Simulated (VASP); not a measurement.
```xyz
2
Lattice="0.0000 2.9254 2.9254 2.9254 0.0000 2.9254 2.9254 2.9254 0.0000" Properties=species:S:1:pos:R:3 pbc="T T T"
Eu     0.0000     0.0000     0.0000
S      2.9254     2.9254     2.9254
```

All values below come from r2SCAN meta-GGA, VASP's PBE PAW potentials (set 64) (plane waves; VASP). Numerical set-up: 520 eV cut-off, 9×9×9 Γ-centred mesh, tetrahedra with Blöchl corrections, potentials Eu_2 S.

The 4f electrons are frozen in the core of the lanthanide potential, so 4f levels, which can set the real gap, and their magnetism are missing.

### Question
Give the energies of bands 5 to 10 at the high-symmetry points, in eV from the valence-band maximum.

### Answer

```json
[
 {"band": "5", "Γ": "0.00", "X": "-1.39", "U": "-1.57", "L": "-2.87", "W": "-1.58"},
 {"band": "6", "Γ": "0.00", "X": "-0.45", "U": "-1.30", "L": "-1.39", "W": "-1.16"},
 {"band": "7", "Γ": "0.00", "X": "-0.45", "U": "-0.94", "L": "-1.39", "W": "-1.16"},
 {"band": "8", "Γ": "4.52", "X": "2.38", "U": "3.90", "L": "6.22", "W": "5.21"},
 {"band": "9", "Γ": "4.52", "X": "6.84", "U": "7.36", "L": "7.06", "W": "5.21"},
 {"band": "10", "Γ": "4.52", "X": "7.29", "U": "8.03", "L": "7.66", "W": "7.47"}
]
```

The gap is indirect, 2.38 eV, from the valence maximum at Γ to the conduction minimum at X.

The compound is EuS in the rock salt structure. It was relaxed first, which changed the volume by -6 %.
